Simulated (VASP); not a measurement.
Consider the following.

```
Tl
1.0
    1.79167    -3.14981     0.00000
    1.79167     3.14981     0.00000
    0.00000     0.00000     5.72356
Tl
2
Direct
  0.33333   0.66667   0.25000
  0.66667   0.33333   0.75000
```

All values below come from PBE GGA, VASP's PBE PAW potentials (set 64) (plane waves; VASP). Numerical set-up: 480 eV cut-off, 12×12×6 Γ-centred mesh, first-order Methfessel-Paxton smearing of 0.10 eV, potentials Tl_d.

Question: Give the stress tensor in GPa (positive for a compressed cell).

Answer: 
```
-0.36   0.00   0.00
 0.00  -0.63   0.00
 0.00   0.00  -1.08
```
The pressure is its mean diagonal, -0.69 GPa.

The compound is Tl in the hcp structure. This cell was strained or had an atom moved on purpose.
